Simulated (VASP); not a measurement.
# Lattice vibrations of ZnAu, part 2 of 3

Wanted: whether ZnAu is dynamically stable, and its vibrational spectrum. The start is a cell from a database of measured crystal structures.

VASP 6.6.1; PBEsol; plane waves and PAW (Au, Zn).

So far. Step 2 (Relax the host): The run ended after 3 ionic steps, 0.006 eV below its first step, once forces and stress met EDIFFG = -0.02. Step 3 (Tight relaxation): The start already met the threshold, so nothing moved.

## (4) Force constants in the supercell

System of this step: ZnAu. The cell holds 54 atoms: 27 Au and 27 Zn. Its edges and angles: a = 9.374 Å, b = 9.374 Å, c = 9.374 Å, α = 90.0°, β = 90.0°, γ = 90.0°. It derives from ZnAu.

Each independent atom is moved by 0.015 Å both ways; the forces give the force constants out to half the supercell.

File INCAR:

```
SYSTEM = ZnAu
PREC = Accurate
ENCUT = 350
EDIFF = 1E-07
NELM = 120
ISMEAR = 1
SIGMA = 0.2
LREAL = Auto
ALGO = Fast
GGA = PS
NBANDS = 360
LASPH = .TRUE.
LWAVE = .FALSE.
LCHARG = .FALSE.
KPAR = 4
IBRION = 6
NSW = 1
NFREE = 2
POTIM = 0.015
ISIF = 0
ADDGRID = .TRUE.
```

File POSCAR:

```
ZnAu
1.0
    9.3744791436      0.0000000000      0.0000000000
    0.0000000000      9.3744791436      0.0000000000
    0.0000000000      0.0000000000      9.3744791436
Au Zn
27 27
Direct
    0.0000000000      0.0000000000      0.0000000000
    0.0000000000      0.0000000000      0.3333333333
    0.0000000000      0.0000000000      0.6666666667
    0.0000000000      0.3333333333      0.0000000000
    0.0000000000      0.3333333333      0.3333333333
    0.0000000000      0.3333333333      0.6666666667
    0.0000000000      0.6666666667      0.0000000000
    0.0000000000      0.6666666667      0.3333333333
    0.0000000000      0.6666666667      0.6666666667
    0.3333333333      0.0000000000      0.0000000000
    0.3333333333      0.0000000000      0.3333333333
    0.3333333333      0.0000000000      0.6666666667
    0.3333333333      0.3333333333      0.0000000000
    0.3333333333      0.3333333333      0.3333333333
    0.3333333333      0.3333333333      0.6666666667
    0.3333333333      0.6666666667      0.0000000000
    0.3333333333      0.6666666667      0.3333333333
    0.3333333333      0.6666666667      0.6666666667
    0.6666666667      0.0000000000      0.0000000000
    0.6666666667      0.0000000000      0.3333333333
    0.6666666667      0.0000000000      0.6666666667
    0.6666666667      0.3333333333      0.0000000000
    0.6666666667      0.3333333333      0.3333333333
    0.6666666667      0.3333333333      0.6666666667
    0.6666666667      0.6666666667      0.0000000000
    0.6666666667      0.6666666667      0.3333333333
    0.6666666667      0.6666666667      0.6666666667
    0.1666666667      0.1666666667      0.1666666667
    0.1666666667      0.1666666667      0.5000000000
    0.1666666667      0.1666666667      0.8333333333
    0.1666666667      0.5000000000      0.1666666667
    0.1666666667      0.5000000000      0.5000000000
    0.1666666667      0.5000000000      0.8333333333
    0.1666666667      0.8333333333      0.1666666667
    0.1666666667      0.8333333333      0.5000000000
    0.1666666667      0.8333333333      0.8333333333
    0.5000000000      0.1666666667      0.1666666667
    0.5000000000      0.1666666667      0.5000000000
    0.5000000000      0.1666666667      0.8333333333
    0.5000000000      0.5000000000      0.1666666667
    0.5000000000      0.5000000000      0.5000000000
    0.5000000000      0.5000000000      0.8333333333
    0.5000000000      0.8333333333      0.1666666667
    0.5000000000      0.8333333333      0.5000000000
    0.5000000000      0.8333333333      0.8333333333
    0.8333333333      0.1666666667      0.1666666667
    0.8333333333      0.1666666667      0.5000000000
    0.8333333333      0.1666666667      0.8333333333
    0.8333333333      0.5000000000      0.1666666667
    0.8333333333      0.5000000000      0.5000000000
    0.8333333333      0.5000000000      0.8333333333
    0.8333333333      0.8333333333      0.1666666667
    0.8333333333      0.8333333333      0.5000000000
    0.8333333333      0.8333333333      0.8333333333
```

File KPOINTS:

```
Automatic mesh
0
Gamma
4 4 4
0 0 0
```

Potentials, in the order of the species: Au and Zn (PBE family, release 64).

The run is started by

```
$ mpirun -np 4 vasp_std
```

Log:

```text
[banner, memory and clock lines left out]
running    4 mpi-ranks, on    1 nodes
 distrk:  each k-point on    1 cores,    4 groups
 distr:  one band on    1 cores,    1 groups

 POSCAR found type information on POSCAR AuZn
 POSCAR found :  2 types and      54 ions
 [... a notice as in an earlier step ...]

 LDA part: xc-table for (Slater+PW92), standard interpolation
 POSCAR, INCAR and KPOINTS ok, starting setup
 FFT: planning ... GRIDC
 FFT: planning ... GRID_SOFT
 FFT: planning ... GRID
 WAVECAR not read
 entering main loop
       N       E                     dE             d eps       ncg     rms          rms(c)
DAV:   1     0.626801970973E+04    0.62680E+04   -0.20722E+05  7200   0.182E+03
DAV:   2     0.860676706464E+03   -0.54073E+04   -0.51980E+04  7200   0.511E+02
DAV:   3    -0.109475126285E+03   -0.97015E+03   -0.89532E+03  7288   0.185E+02
DAV:   4    -0.174826315096E+03   -0.65351E+02   -0.63327E+02  7904   0.545E+01
DAV:   5    -0.176283475338E+03   -0.14572E+01   -0.14476E+01  7608   0.702E+00    0.482E+01
RMM:   6    -0.161662388984E+03    0.14621E+02   -0.48676E+01  7200   0.149E+01    0.300E+01
RMM:   7    -0.161011014955E+03    0.65137E+00   -0.51627E+00  7200   0.363E+00    0.132E+01
RMM:   8    -0.160816094227E+03    0.19492E+00   -0.95528E-01  7200   0.183E+00    0.173E+00
RMM:   9    -0.160791698170E+03    0.24396E-01   -0.99785E-02  7200   0.745E-01    0.620E-01
RMM:  10    -0.160795914176E+03   -0.42160E-02   -0.83845E-02  7200   0.438E-01    0.797E-01
RMM:  11    -0.160791674743E+03    0.42394E-02   -0.16855E-02  7200   0.234E-01    0.159E-01
RMM:  12    -0.160791492676E+03    0.18207E-03   -0.34724E-03  7214   0.963E-02    0.358E-02
RMM:  13    -0.160791536765E+03   -0.44088E-04   -0.49355E-04  7609   0.370E-02    0.306E-02
RMM:  14    -0.160791533198E+03    0.35667E-05   -0.11213E-04  7323   0.248E-02    0.353E-02
RMM:  15    -0.160791537209E+03   -0.40113E-05   -0.41449E-05  7229   0.162E-02    0.144E-02
RMM:  16    -0.160791536964E+03    0.24530E-06   -0.13559E-05  8289   0.619E-03    0.515E-03
RMM:  17    -0.160791536877E+03    0.86831E-07   -0.18361E-06  6194   0.252E-03    0.301E-03
RMM:  18    -0.160791536615E+03    0.26249E-06   -0.81646E-07  6001   0.214E-03    0.892E-04
RMM:  19    -0.160791536481E+03    0.13389E-06   -0.25584E-07  4596   0.835E-04    0.504E-04
RMM:  20    -0.160791536481E+03    0.87311E-10   -0.49363E-08  3560   0.456E-04
   1 F= -.16079154E+03 E0= -.16080014E+03  d E =0.257968E-01
 Found     2 degrees of freedom:
 Finite differences POTIM= 0.01500 DOF=   2
 bond charge predicted
       N       E                     dE             d eps       ncg     rms          rms(c)
DAV:   1    -0.160789740965E+03    0.17955E-02   -0.14267E+00 13264   0.139E+00    0.682E-02
RMM:   2    -0.160790917669E+03   -0.11767E-02   -0.11863E-02 12959   0.242E-01    0.580E-02
RMM:   3    -0.160791063528E+03   -0.14586E-03   -0.19269E-03 13060   0.878E-02    0.466E-02
RMM:   4    -0.160791053191E+03    0.10337E-04   -0.40695E-04 13133   0.443E-02    0.400E-02
RMM:   5    -0.160791027604E+03    0.25586E-04   -0.21726E-04 12961   0.268E-02    0.208E-02
RMM:   6    -0.160791034793E+03   -0.71882E-05   -0.46946E-05 12841   0.135E-02    0.164E-02
RMM:   7    -0.160791024041E+03    0.10752E-04   -0.28465E-05 13013   0.100E-02    0.508E-03
RMM:   8    -0.160791025388E+03   -0.13468E-05   -0.19047E-05 12837   0.601E-03    0.569E-03
RMM:   9    -0.160791024450E+03    0.93759E-06   -0.54890E-06 12162   0.358E-03    0.226E-03
RMM:  10    -0.160791024626E+03   -0.17554E-06   -0.97089E-07 10107   0.177E-03    0.234E-03
RMM:  11    -0.160791024470E+03    0.15569E-06   -0.22305E-07  7940   0.892E-04    0.113E-03
RMM:  12    -0.160791024442E+03    0.28478E-07   -0.17009E-07  7539   0.658E-04
   2 F= -.16079102E+03 E0= -.16079962E+03  d E =0.257996E-01
[...]
3 F= -.16079102E+03 E0= -.16079962E+03  d E =0.257996E-01
[...]
4 F= -.16079097E+03 E0= -.16079957E+03  d E =0.257942E-01
 Finite differences progress:
  Degree of freedom:   2/  2
  Displacement:        1/  2
  Total:               3/  4
 bond charge predicted
       N       E                     dE             d eps       ncg     rms          rms(c)
DAV:   1    -0.160790524525E+03    0.44542E-03   -0.34901E+00 13136   0.299E+00    0.115E-01
RMM:   2    -0.160790942531E+03   -0.41801E-03   -0.45162E-03 12960   0.158E-01    0.752E-02
RMM:   3    -0.160790966989E+03   -0.24458E-04   -0.50355E-04 12973   0.520E-02    0.377E-02
RMM:   4    -0.160790968959E+03   -0.19704E-05   -0.95815E-05 13149   0.231E-02    0.641E-03
RMM:   5    -0.160790969969E+03   -0.10095E-05   -0.18229E-05 12921   0.821E-03    0.565E-03
RMM:   6    -0.160790969934E+03    0.35332E-07   -0.44639E-06 12745   0.504E-03    0.238E-03
RMM:   7    -0.160790969971E+03   -0.37340E-07   -0.11676E-06 11758   0.213E-03    0.112E-03
RMM:   8    -0.160790969977E+03   -0.63301E-08   -0.29171E-07  8367   0.957E-04
   5 F= -.16079097E+03 E0= -.16079957E+03  d E =0.257942E-01
 Finite differences progress:
  Degree of freedom:   2/  2
  Displacement:        2/  2
  Total:               4/  4
```

The job ended after 41 min (4 MPI ranks of Intel Xeon 6975P-C (Granite Rapids), shared host; peak memory 13 GiB).

(Part 2 of 3 ends here.)

[Lines on the potential files, build, host, timing and source positions are cut from VASP's logs without a mark.]

[Logs are printed without paths, hosts, clocks, repeated set-up lines and the standing remarks that a program may print on its own settings, such as how far it seeks lower states.]

[Hosts, paths, dates, database ids (printed as entryN), source tags and the programs' standing remarks are cut or masked in the printed files.]

[Runs that stopped without an error message from VASP are left out.]
